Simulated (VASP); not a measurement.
A convergence study with VASP on WSi2 (space group no. 139 when undisturbed): a few settings are varied, all else stays as given below, so the limit is that of these other settings. One atom is moved off its site, so that forces are finite.

```xyz
3
Lattice="-1.6002 1.6002 3.9033 1.6002 -1.6002 3.9033 1.6002 1.6002 -3.9033" Properties=species:S:1:pos:R:3 pbc="T T T"
Si     0.0000     0.0000     5.2413
Si     0.0000     0.0000     2.6152
W      0.0000     0.0000     0.0000
```

Computed with PBE GGA, VASP's PBE PAW potentials (set 64) (plane waves; VASP). The last row used: 300 eV cut-off, 14×14×14 Γ-centred mesh, Gaussian smearing of 0.10 eV, potentials Si W_sv.

```tsv
setting	E (eV/atom)	pressure (GPa)	largest force (eV/Å)	irreducible k-points
EDIFF = 1E-01	-8.2620	-0.38	0.531	244
EDIFF = 1E-02	-8.2547	5.51	0.582	244
EDIFF = 1E-03	-8.2547	5.56	0.582	244
EDIFF = 1E-04	-8.2546	4.99	0.582	244
EDIFF = 1E-05	-8.2546	5.19	0.581	244
EDIFF = 1E-06	-8.2546	5.20	0.580	244
EDIFF = 1E-07	-8.2546	5.23	0.580	244
EDIFF = 1E-08	-8.2546	5.22	0.580	244
EDIFF = 1E-10	-8.2546	5.22	0.580	244
```

Left out are rungs that failed or repeat a setting and relaxations that didn't move; long series are thinned to 24 rows.

The structure is a typed WSi2 crystal (space group no. 139). The cell was not relaxed at this level, it is distorted from the ideal structure.
